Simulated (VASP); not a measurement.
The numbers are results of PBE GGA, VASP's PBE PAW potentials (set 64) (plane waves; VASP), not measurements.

A VASP calculation is set up with these files.

### KPOINTS
```
Automatic mesh
0
gamma
  8 9 6
```

INCAR:
```
# general
SYSTEM   =  SnO
PREC     =  Accurate
ENCUT    =  520
LREAL    =  F
LASPH    =  T   # aspherical one-centre terms

# electronic loop
EDIFF    =  1E-6
NELM     =  100   # most electronic steps
ALGO     =  Normal   # blocked Davidson
LMAXMIX  =  4   # l cut-off of mixed one-centre charges

# smearing
ISMEAR   =  0
SIGMA    =  0.05

# functional
GGA      =  PE   # PBE

# ions
ISIF     =  2   # forces and stress, cell fixed

# output
LWAVE    =  F
LCHARG   =  F
```

### POSCAR
```
SnO
1
    3.7704460000     0.0000000000     0.0000000000
    0.0000000000     3.6933120000     0.0000000000
    0.0000000000     0.0000000000     4.7863180000
Sn O
2 2
Direct
  0.5000000000   0.0000000000   0.7620000000
  0.0000000000   0.5000000000   0.2380000000
  0.5000000000   0.5000000000   0.0000000000
  0.0231160000   0.0000000000   0.0000000000
```

POTCAR, in this order: Sn_d O (PBE.64 set). Program: vasp_std.

Output of the run:

### OSZICAR
```
       N       E                     dE             d eps       ncg     rms          rms(c)
DAV:   1     0.402512619623E+03    0.40251E+03   -0.20840E+04  6336   0.260E+03
DAV:   2     0.288995178435E+02   -0.37361E+03   -0.36697E+03  6736   0.581E+02
DAV:   3    -0.241065145031E+02   -0.53006E+02   -0.52417E+02  7448   0.193E+02
DAV:   4    -0.260591481211E+02   -0.19526E+01   -0.19509E+01  7096   0.414E+01
DAV:   5    -0.261139485089E+02   -0.54800E-01   -0.54790E-01  8112   0.699E+00    0.118E+01
DAV:   6    -0.224472426366E+02    0.36667E+01   -0.22958E+01 10584   0.512E+01    0.455E+00
DAV:   7    -0.224844695491E+02   -0.37227E-01   -0.20250E+00  7040   0.965E+00    0.258E+00
DAV:   8    -0.224898664673E+02   -0.53969E-02   -0.53948E-01  9832   0.615E+00    0.106E+00
DAV:   9    -0.224674675547E+02    0.22399E-01   -0.18698E-01  9832   0.469E+00    0.248E-01
DAV:  10    -0.224692072908E+02   -0.17397E-02   -0.19954E-02  9080   0.136E+00    0.183E-01
DAV:  11    -0.224685553946E+02    0.65190E-03   -0.53572E-03 10008   0.794E-01    0.284E-02
DAV:  12    -0.224686539271E+02   -0.98532E-04   -0.80531E-04  6728   0.177E-01    0.545E-02
DAV:  13    -0.224686141521E+02    0.39775E-04   -0.16530E-04  9224   0.162E-01    0.107E-02
DAV:  14    -0.224686146707E+02   -0.51851E-06   -0.17300E-05  6608   0.270E-02    0.622E-03
DAV:  15    -0.224686138713E+02    0.79940E-06   -0.53432E-06  6624   0.183E-02
   1 F= -.22468614E+02 E0= -.22468358E+02  d E =-.511072E-03
```

File OUTCAR:
```
------------------------ aborting loop because EDIFF is reached ----------------------------------------
  FORCE on cell =-STRESS in cart. coord.  units (eV):
  Direction    XX          YY          ZZ          XY          YZ          ZX
  --------------------------------------------------------------------------------------
  Total        4.4997218      5.1749574      3.5153234      0.0000000      0.0000000     -0.4938563
  in kB      108.1648063    124.3961922     84.5017297      0.0000000      0.0000000    -11.8713709
  external PRESSURE =     105.6875761 kB  Pullay stress =       0.0000000 kB
  volume of cell :       66.65
      direct lattice vectors                 reciprocal lattice vectors
     3.770446000  0.000000000  0.000000000     0.265220613  0.000000000  0.000000000
     0.000000000  3.693312000  0.000000000     0.000000000  0.270759687  0.000000000
     0.000000000  0.000000000  4.786318000     0.000000000  0.000000000  0.208928868
 POSITION                                       TOTAL-FORCE (eV/Angst)
 -----------------------------------------------------------------------------------
      1.88522      0.00000      3.64717         0.368468      0.000000     -1.281812
      0.00000      1.84666      1.13914         0.056130      0.000000      1.188355
      1.88522      1.84666      0.00000         0.441649      0.000000      0.187786
      0.08716      0.00000      0.00000        -0.866247      0.000000     -0.094328
 -----------------------------------------------------------------------------------
    total drift:                                0.000208      0.000000     -0.000015
  FREE ENERGIE OF THE ION-ELECTRON SYSTEM (eV)
  ---------------------------------------------------
  free  energy   TOTEN  =       -22.4686138713 eV

  energy  without entropy=      -22.4681027992  energy(sigma->0) =      -22.46835834
```
(Selected blocks of OUTCAR.)

The compound is SnO in a distorted litharge structure: the tetragonal cell is strained so that a and b differ, and one O atom is shifted off its ideal site along a. The cell was not relaxed at this level. The run is one of a series of settings (KPOINTS 8×9×6 Γ-centred mesh against the base run), some of them coarse on purpose.
